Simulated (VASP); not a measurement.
# Na5Ga in VASP: single point with PBE

Aim: the single point of Na5Ga with PBE.

All numbers are computed with VASP 6.6.1; they aren't measurements. Logs are shortened: lines on timing, memory, paths and dates and some standing lists are left out, and cuts for length are marked.

### 1 The cell of the first run

The cell holds a slab with vacuum, 6 atoms: a = 3.663 Å, b = 3.663 Å, c = 30.964 Å, α = 90.00°, β = 90.00°, γ = 70.53°.

### 2 Single point, PBE

Input file INCAR:

```
SYSTEM = Na5Ga
  ALGO = Normal
  DIPOL = 0.5 0.5 0.506
  EDIFF = 1E-6
  ENCUT = 520
  GGA = PE
  IDIPOL = 3
  ISIF = 2
  ISMEAR = -1
  LASPH = .True.
  LCHARG = .False.
  LDIPOL = .True.
  LREAL = .False.
  LWAVE = .False.
  NBANDS = 33
  NELM = 100
  PREC = Accurate
  SIGMA = 0.1
```

Input file KPOINTS:

```
k-points
0
Gamma
  8 8 1
  0 0 0
```

Input file POSCAR:

```
Na5Ga
1.0
    2.9910616844     -2.1150000000      0.0000000000
    2.9910616844      2.1150000000      0.0000000000
    0.0000000000      0.0000000000     30.9642467377
Na Ga
5 1
Direct
    0.0000000000      0.0000000000      0.2680510871
    0.5000000000      0.5000000000      0.3646483565
    0.0000000000      0.0000000000      0.4612456260
    0.4852083925      0.4852083925      0.5568596751
   -0.0319433883     -0.0319433883      0.6535863370
    0.4099229809      0.4099229809      0.7287162578
```

Potentials or basis: VASP PAW PBE potentials, release 64 (Na_pv, Ga_d).

Run with:

```sh
cat potpaw_PBE.64/Na_pv/POTCAR potpaw_PBE.64/Ga_d/POTCAR > POTCAR
mpirun -np 1 vasp_std > vasp.out
```

OUTCAR:

```text
SYSTEM = Na5Ga
   EDIFF = 1E-6
   ENCUT = 520
   GGA = PE
   ISIF = 2
   ISMEAR = -1
   LASPH = .True.
   LREAL = .False.
   NELM = 100
   PREC = Accurate

 ion  position               nearest neighbor table
   1  0.000  0.000  0.268-
   2  0.500  0.500  0.365-
   3  0.000  0.000  0.461-
   4  0.485  0.485  0.557-
   5  0.968  0.968  0.654-
   6  0.410  0.410  0.729-

  LATTYP: Found a base centered orthorhombic cell.
 ALAT       =     4.2300000000
 B/A-ratio  =     1.4142135624
 C/A-ratio  =     7.3201528931

  Lattice vectors:

 A1 = (  -2.9910616844,  -2.1150000000,   0.0000000000)
 A2 = (   2.9910616844,  -2.1150000000,   0.0000000000)
 A3 = (   0.0000000000,   0.0000000000,  30.9642467377)

Analysis of symmetry for initial positions (statically):
=====================================================================
 Subroutine PRICEL returns:
 Original cell was already a primitive cell.

 Routine SETGRP: Setting up the symmetry group for a
 base centered orthorhombic supercell.

 Subroutine GETGRP returns: Found  2 space group operations
 (whereof  2 operations were pure point group operations)
 out of a pool of  8 trial point group operations.

The static configuration has the point symmetry C_1h.

Analysis of symmetry for dynamics (positions and initial velocities):
=====================================================================
 Subroutine PRICEL returns:
 Original cell was already a primitive cell.

 Routine SETGRP: Setting up the symmetry group for a
 base centered orthorhombic supercell.

 Subroutine GETGRP returns: Found  2 space group operations
 (whereof  2 operations were pure point group operations)
 out of a pool of  8 trial point group operations.

The dynamic configuration has the point symmetry C_1h.

 Subroutine INISYM returns: Found  2 space group operations
 (whereof  2 operations are pure point group operations),
 and found     1 'primitive' translations

----------------------------------------------------------------------------------------

                                     Primitive cell

  volume of cell :     391.7656

  direct lattice vectors                    reciprocal lattice vectors
     2.991061684 -2.115000000  0.000000000     0.167164724 -0.236406619  0.000000000
     2.991061684  2.115000000  0.000000000     0.167164724  0.236406619  0.000000000
     0.000000000  0.000000000 30.964246738     0.000000000  0.000000000  0.032295312

  length of vectors
     3.663287458  3.663287458 30.964246738     0.289537795  0.289537795  0.032295312

  position of ions in fractional coordinates (direct lattice)
     0.000000000  0.000000000  0.268051087
     0.500000000  0.500000000  0.364648356
     0.000000000  0.000000000  0.461245626
     0.485208392  0.485208392  0.556859675
     0.968056612  0.968056612  0.653586337
     0.409922981  0.409922981  0.728716258

  ion indices of the primitive-cell ions
   primitive index   ion index
                 1           1
                 2           2
                 3           3
                 4           4
                 5           5
                 6           6

----------------------------------------------------------------------------------------

 KPOINTS: k-points

Automatic generation of k-mesh.
 Grid dimensions read from file:
 generate k-points for:    8    8    1

 Generating k-lattice:

  Cartesian coordinates                     Fractional coordinates (reciprocal lattice)
     0.020895590 -0.029550827  0.000000000     0.125000000 -0.000000000  0.000000000
     0.020895590  0.029550827  0.000000000    -0.000000000  0.125000000  0.000000000
     0.000000000  0.000000000  0.032295312     0.000000000  0.000000000  1.000000000

  Length of vectors
     0.036192224  0.036192224  0.032295312

  Shift w.r.t. Gamma in fractional coordinates (k-lattice)
     0.000000000  0.000000000  0.000000000

 Subroutine IBZKPT returns following result:
 ===========================================

 Found     21 irreducible k-points:

 Following reciprocal coordinates:
            Coordinates               Weight
  0.000000  0.000000  0.000000      1.000000
  0.125000  0.000000  0.000000      4.000000
  0.250000  0.000000  0.000000      4.000000
  0.375000  0.000000  0.000000      4.000000
  0.500000  0.000000  0.000000      2.000000
  0.125000  0.125000  0.000000      2.000000
[... 13 lines left out ...]
 -0.375000  0.375000  0.000000      2.000000
  0.500000  0.500000  0.000000      1.000000
   k-points           NKPTS =     21   k-points in BZ     NKDIM =     21   number of bands    NBANDS=     33
   number of dos      NEDOS =    301   number of ions     NIONS =      6
   total plane-waves  NPLWV = 188160
   dimension x,y,z NGX =    28 NGY =   28 NGZ =  240
   dimension x,y,z NGXF=    56 NGYF=   56 NGZF=  480
   ions per type =               5   1
   NGX,Y,Z   is equivalent  to a cutoff of  12.71, 12.71, 12.89 a.u.
   NGXF,Y,Z  is equivalent  to a cutoff of  25.41, 25.41, 25.77 a.u.
 SYSTEM =  Na5Ga
   PREC   = accura    normal or accurate (medium, high low for compatibility)
   ISTART =      0    job   : 0-new  1-cont  2-samecut
   ICHARG =      2    charge: 1-file 2-atom 10-const
   ISPIN  =      1    spin polarized calculation?
   LNONCOLLINEAR =      F non collinear calculations
   LSORBIT =      F    spin-orbit coupling
   LASPH  =      T    aspherical Exc in radial PAW
   ENCUT  =  520.0 eV  38.22 Ry    6.18 a.u.   6.81  6.81 57.57*2*pi/ulx,y,z
   NELM   =    100;   NELMIN=  2; NELMDL= -5     # of ELM steps
   EDIFF  = 0.1E-05   stopping-criterion for ELM
   LREAL  =      F    real-space projection
   EDIFFG = 0.1E-04   stopping-criterion for IOM
   NSW    =      0    number of steps for IOM
   IBRION =     -1    ionic relax: 0-MD 1-quasi-New 2-CG
   NFREE  =      0    steps in history (QN), initial steepest desc. (CG)
   ISIF   =      2    stress and relaxation
   ISYM   =      2    0-nonsym 1-usesym 2-fastsym
   POTIM  = 0.5000    time-step for ionic-motion
   TEBEG  =    0.0;   TEEND  =   0.0 temperature during run
   PSTRESS=    0.0 pullay stress
   NELECT =      48.0000    total number of electrons
   NUPDOWN=      -1.0000    fix difference up-down
   EMIN   =  10.00;   EMAX   =-10.00  energy-range for DOS
   EFERMI =   0.00;   METHOD = LEGACY
   ISMEAR =    -1;   SIGMA  =   0.10  broadening in eV -4-tet -1-fermi 0-gaus
   EFERMI_NEDOS =   21; number of points for ismear=-14 and -15
   IALGO  =     38    algorithm
   IMIX   =      4    mixing-type and parameters
     AMIX     =   0.40;   BMIX     =  1.00
     AMIX_MAG =   1.60;   BMIX_MAG =  1.00
  volume/ion in A,a.u.               =      65.29       440.63
  Fermi-wavevector in a.u.,A,eV,Ry     =   0.813105  1.536545  8.995346  0.661139
  Thomas-Fermi vector in A             =   1.922769
   LORBIT       =      0    0 simple, 1 ext, 2 COOP (PROOUT), +10 PAW based schemes
   GGA     = PE    functional components
   LHFCALC =     F    Hartree Fock is set to
   AEXX    =    0.0000 exact exchange contribution
   IVDW    =     0    specifies the selected vdW correction
   LEPSILON=     F    determine dielectric tensor
   LRPA    =     F    only Hartree local field effects (RPA)
 non-spin polarized calculation
  energy-cutoff  :      520.00
  volume of cell :      391.77
 maximum number of plane-waves:     10620
   NGX = 13   NGY = 13   NGZ =115

 number of electron      47.9999996 magnetization

 dipolmoment           0.000000      0.000000      0.070160 electrons x Angstroem

 Free energy of the ion-electron system (eV)
  ---------------------------------------------------
  ext. energy  EPLUGINS =         0.00000000
  ---------------------------------------------------
  free energy    TOTEN  =        -8.50561030 eV

  energy without entropy =       -8.40114796  energy(sigma->0) =       -8.45337913

 E-fermi :  -1.1644     XC(G=0):  -4.2275

 val. band max:       -1.2112471909   @ k =   0.1250   0.1250   0.0000
 cond. band min:      -1.1545426463   @ k =   0.3750   0.1250   0.0000
 fundamental gap:      0.0567045446
 Fermi energy:        -1.1644488343

 k-point     1 :       0.0000    0.0000    0.0000
  band No.  band energies     occupation
      1     -26.3352      2.00000
      2     -26.3065      2.00000
      3     -26.3053      2.00000
      4     -26.1397      2.00000
      5     -26.1286      2.00000
      6     -26.1272      2.00000
[... 25 lines left out ...]
     32       3.2966      0.00000
     33       3.6743      0.00000

 k-point     2 :       0.1250    0.0000    0.0000
  band No.  band energies     occupation
      1     -26.3348      2.00000
      2     -26.3094      2.00000
      3     -26.3060      2.00000
      4     -26.1392      2.00000
      5     -26.1296      2.00000
      6     -26.1280      2.00000
[... 25 lines left out ...]
     32       2.7359      0.00000
     33       3.7984      0.00000

 k-point     3 :       0.2500    0.0000    0.0000
  band No.  band energies     occupation
      1     -26.3338      2.00000
      2     -26.3179      2.00000
      3     -26.3062      2.00000
      4     -26.1380      2.00000
      5     -26.1369      2.00000
      6     -26.1296      2.00000
[... 25 lines left out ...]
     32       2.9811      0.00000
     33       3.2180      0.00000

 k-point     4 :       0.3750    0.0000    0.0000
  band No.  band energies     occupation
      1     -26.3329      2.00000
      2     -26.3263      2.00000
      3     -26.3065      2.00000
      4     -26.1453      2.00000
      5     -26.1379      2.00000
      6     -26.1366      2.00000
[... 25 lines left out ...]
     32       2.5334      0.00000
     33       2.6952      0.00000

 k-point     5 :       0.5000    0.0000    0.0000
  band No.  band energies     occupation
      1     -26.3325      2.00000
      2     -26.3298      2.00000
      3     -26.3065      2.00000
      4     -26.1488      2.00000
      5     -26.1412      2.00000
      6     -26.1363      2.00000
[... 496 lines left out ...]
 k-point    19 :       0.5000    0.3750    0.0000
  band No.  band energies     occupation
      1     -26.3317      2.00000
      2     -26.3309      2.00000
      3     -26.3180      2.00000
      4     -26.1478      2.00000
      5     -26.1407      2.00000
      6     -26.1389      2.00000
[... 25 lines left out ...]
     32       2.2139      0.00000
     33       2.4163      0.00000

 k-point    20 :      -0.3750    0.3750    0.0000
  band No.  band energies     occupation
      1     -26.3311      2.00000
      2     -26.3293      2.00000
      3     -26.3191      2.00000
      4     -26.1452      2.00000
      5     -26.1403      2.00000
      6     -26.1381      2.00000
[... 25 lines left out ...]
     32       1.9002      0.00000
     33       2.1353      0.00000

 k-point    21 :       0.5000    0.5000    0.0000
  band No.  band energies     occupation
      1     -26.3336      2.00000
      2     -26.3307      2.00000
      3     -26.3184      2.00000
      4     -26.1496      2.00000
      5     -26.1425      2.00000
      6     -26.1393      2.00000
[... 25 lines left out ...]
     32       2.3691      0.00000
     33       2.8009      0.00000

------------------------ aborting loop because EDIFF is reached ----------------------------------------

 vacuum level on the upper side and lower side of the slab       (xc-potential included)         0.401        -0.591

  FORCE on cell =-STRESS in cart. coord.  units (eV):
  Direction    XX          YY          ZZ          XY          YZ          ZX
  --------------------------------------------------------------------------------------
  -------------------------------------------------------------------------------------
  Total       -1.8843823     -1.4102469     -0.1302126      0.0000000      0.0000000      0.0080794
  in kB       -7.7064317     -5.7673920     -0.5325215      0.0000000      0.0000000      0.0330419
  external PRESSURE =      -4.6687818 kB  Pullay stress =       0.0000000 kB

 VOLUME and BASIS-vectors are now :
 -----------------------------------------------------------------------------
  energy-cutoff  :      520.00
  volume of cell :      391.77
      direct lattice vectors                 reciprocal lattice vectors
     2.991061684 -2.115000000  0.000000000     0.167164724 -0.236406619  0.000000000
     2.991061684  2.115000000  0.000000000     0.167164724  0.236406619  0.000000000
     0.000000000  0.000000000 30.964246738     0.000000000  0.000000000  0.032295312

 POSITION                                       TOTAL-FORCE (eV/Angst)
 -----------------------------------------------------------------------------------
      0.00000      0.00000      8.30000         0.000108      0.000000      0.022210
      2.99106      0.00000     11.29106         0.000021      0.000000     -0.005363
      0.00000      0.00000     14.28212        -0.001334      0.000000     -0.016294
      2.90258      0.00000     17.24274        -0.000115      0.000000     -0.000744
      5.79103      0.00000     20.23781         0.001396      0.000000      0.000042
      2.45221      0.00000     22.56415        -0.000077      0.000000      0.000149
 -----------------------------------------------------------------------------------
    total drift:                               -0.000479      0.000000     -0.000400

  FREE ENERGIE OF THE ION-ELECTRON SYSTEM (eV)
  ---------------------------------------------------
  free  energy   TOTEN  =        -8.5056103018 eV

  energy  without entropy=       -8.4011479618  energy(sigma->0) =       -8.45337913

 vacuum level on the upper side and lower side of the slab         2.649         1.615
```

Wall time 4.6 min (1 thread of Intel Xeon Platinum 8488C (Sapphire Rapids), shared host); peak memory 0.54 GiB.

What came out:

```
Free energy            : -8.5056 eV
Largest force          : 0.022 eV/Å
Band gap on the k mesh : zero (bands 24 and 25 overlap by 2.56 eV)
```

Forces on the atoms (eV/Å):
```
Na   0.000  0.000  0.022
Na   0.000  0.000 -0.005
Na  -0.001  0.000 -0.016
Na   0.000  0.000 -0.001
Na   0.001  0.000  0.000
Ga   0.000  0.000  0.000
```

Levels at points of the mesh, in eV from the Fermi level:
```tsv
k point	band 20	band 21	band 22	band 23	band 24	band 25	band 26	band 27	band 28	band 29
(0.00, 0.00, 0.00)	-15.05	-6.62	-3.11	-2.69	-2.03	-1.23	-0.30	0.62	1.97	2.75
(0.50, 0.00, 0.00)	-15.04	-4.93	-1.39	0.03	0.05	0.32	0.44	0.70	1.38	1.60
(0.50, 0.50, 0.00)	-15.03	-4.10	-0.90	0.87	1.23	1.30	1.54	1.85	1.88	2.09
```

The gap in the log of VASP goes by the Fermi energy; the results here count the filled bands.